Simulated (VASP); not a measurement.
Level of theory: PBE GGA, VASP's PBE PAW potentials (set 64) (plane waves; VASP).

A VASP calculation is set up with these files.

POSCAR:
```
Ga6In2P8
5.6168740
  0.0000000000   0.9999999704   0.9999999704
  0.9999999704   0.0000000000   0.9999999704
  0.9999999704   0.9999999704   0.0000000000
In P Ga
2 8 6
direct
  0.0000000000   0.0000000000   0.0000000000
  0.5000000000   0.5000000000   0.5000000000
  0.1299985022   0.1299985022   0.1299985022
  0.1299985022   0.1299985022   0.6100044933
  0.1299985022   0.6100044933   0.1299985022
  0.1100044933   0.6299985022   0.6299985022
  0.6100044933   0.1299985022   0.1299985022
  0.6299985022   0.1100044933   0.6299985022
  0.6299985022   0.6299985022   0.1100044933
  0.6299985022   0.6299985022   0.6299985022
  0.0000000000   0.0000000000   0.5000000000
  0.0000000000   0.5000000000   0.0000000000
  0.0000000000   0.5000000000   0.5000000000
  0.5000000000   0.0000000000   0.0000000000
  0.5000000000   0.0000000000   0.5000000000
  0.5000000000   0.5000000000   0.0000000000
```

INCAR:
```
! general
SYSTEM =Ga6In2P8
PREC   =Accurate
ENCUT  =400
LREAL  =Auto
LASPH  =.TRUE.

! electronic loop
EDIFF  =1E-6
NELM   =100
ALGO   =Normal
LMAXMIX=4

! smearing
ISMEAR =0
SIGMA  =0.05

! functional
GGA    =PE

! output
LWAVE  =.TRUE.
LCHARG =.FALSE.
```

### KPOINTS
```
Automatic
0
Gamma
  4 4 4
0 0 0
```

POTCAR, in this order: In_d P Ga_d (PBE.64 set). Program: vasp_std.

The run wrote:

### OSZICAR
```
       N       E                     dE             d eps       ncg     rms          rms(c)
DAV:   1     0.145209748824E+04    0.14521E+04   -0.52748E+04  1444   0.197E+03
DAV:   2     0.226049472307E+03   -0.12260E+04   -0.11879E+04  1456   0.588E+02
DAV:   3    -0.474066709656E+02   -0.27346E+03   -0.25737E+03  1606   0.215E+02
DAV:   4    -0.721410993435E+02   -0.24734E+02   -0.24305E+02  1728   0.624E+01
DAV:   5    -0.735676262326E+02   -0.14265E+01   -0.14146E+01  2064   0.159E+01    0.131E+01
DAV:   6    -0.713791773852E+02    0.21884E+01   -0.49015E+00  2006   0.160E+01    0.771E+00
DAV:   7    -0.712243295781E+02    0.15485E+00   -0.23338E+00  1936   0.474E+00    0.307E+00
DAV:   8    -0.712235651085E+02    0.76447E-03   -0.41506E-01  1808   0.456E+00    0.883E-01
DAV:   9    -0.712211668990E+02    0.23982E-02   -0.63963E-02  1880   0.248E+00    0.415E-01
DAV:  10    -0.712227539874E+02   -0.15871E-02   -0.10452E-02  2000   0.470E-01    0.269E-01
DAV:  11    -0.712233146759E+02   -0.56069E-03   -0.29217E-03  1904   0.322E-01    0.119E-01
DAV:  12    -0.712231493871E+02    0.16529E-03   -0.83784E-04  1696   0.168E-01    0.807E-02
DAV:  13    -0.712231577061E+02   -0.83191E-05   -0.77959E-05  2336   0.327E-02    0.805E-02
DAV:  14    -0.712231925280E+02   -0.34822E-04   -0.66613E-05  1608   0.300E-02    0.844E-02
DAV:  15    -0.712233722800E+02   -0.17975E-03   -0.39000E-04  1792   0.730E-02    0.141E-01
DAV:  16    -0.712232705034E+02    0.10178E-03   -0.89783E-05  1718   0.453E-02    0.126E-01
DAV:  17    -0.712232444884E+02    0.26015E-04   -0.22956E-05  1440   0.125E-02    0.103E-01
DAV:  18    -0.712232167879E+02    0.27700E-04   -0.17358E-05  1398   0.114E-02    0.774E-02
DAV:  19    -0.712231989486E+02    0.17839E-04   -0.15910E-05  1464   0.103E-02    0.530E-02
DAV:  20    -0.712231904535E+02    0.84951E-05   -0.90962E-06  1490   0.825E-03    0.339E-02
DAV:  21    -0.712231882349E+02    0.22186E-05   -0.11344E-06   832   0.479E-03    0.271E-02
DAV:  22    -0.712231858000E+02    0.24349E-05   -0.52064E-06  1292   0.535E-03    0.171E-02
DAV:  23    -0.712231850997E+02    0.70034E-06   -0.18767E-06   974   0.396E-03
   1 F= -.71223185E+02 E0= -.71223185E+02  d E =-.224600E-12
```

OUTCAR:
```
------------------------ aborting loop because EDIFF is reached ----------------------------------------
  FORCE on cell =-STRESS in cart. coord.  units (eV):
  Direction    XX          YY          ZZ          XY          YZ          ZX
  --------------------------------------------------------------------------------------
  Total       -0.0095877     -0.0095877     -0.0095877     -0.0000000      0.0000000      0.0000000
  in kB       -0.0433424     -0.0433424     -0.0433424     -0.0000000      0.0000000      0.0000000
  external PRESSURE =      -0.0433424 kB  Pullay stress =       0.0000000 kB
  volume of cell :      354.42
      direct lattice vectors                 reciprocal lattice vectors
     0.000000000  5.616873834  5.616873834    -0.089017488  0.089017488  0.089017488
     5.616873834  0.000000000  5.616873834     0.089017488 -0.089017488  0.089017488
     5.616873834  5.616873834  0.000000000     0.089017488  0.089017488 -0.089017488
 POSITION                                       TOTAL-FORCE (eV/Angst)
 -----------------------------------------------------------------------------------
      0.00000      0.00000      0.00000        -0.000000     -0.000000     -0.000000
      5.61687      5.61687      5.61687        -0.000000     -0.000000     -0.000000
      1.46037      1.46037      1.46037        -0.000313     -0.000313     -0.000313
      4.15650      4.15650      1.46037         0.000313      0.000313     -0.000313
      4.15650      1.46037      4.15650         0.000313     -0.000313      0.000313
      7.07724      4.15650      4.15650        -0.000313      0.000313      0.000313
      1.46037      4.15650      4.15650        -0.000313      0.000313      0.000313
      4.15650      7.07724      4.15650         0.000313     -0.000313      0.000313
      4.15650      4.15650      7.07724         0.000313      0.000313     -0.000313
      7.07724      7.07724      7.07724        -0.000313     -0.000313     -0.000313
      2.80844      2.80844      0.00000        -0.000000     -0.000000     -0.000000
      2.80844      0.00000      2.80844        -0.000000     -0.000000     -0.000000
      5.61687      2.80844      2.80844        -0.000000     -0.000000     -0.000000
      0.00000      2.80844      2.80844        -0.000000     -0.000000     -0.000000
      2.80844      5.61687      2.80844        -0.000000     -0.000000     -0.000000
      2.80844      2.80844      5.61687        -0.000000     -0.000000     -0.000000
 -----------------------------------------------------------------------------------
    total drift:                                0.000023      0.000023      0.000025
  FREE ENERGIE OF THE ION-ELECTRON SYSTEM (eV)
  ---------------------------------------------------
  free  energy   TOTEN  =       -71.2231850997 eV

  energy  without entropy=      -71.2231850997  energy(sigma->0) =      -71.22318510
```
(Selected blocks of OUTCAR.)
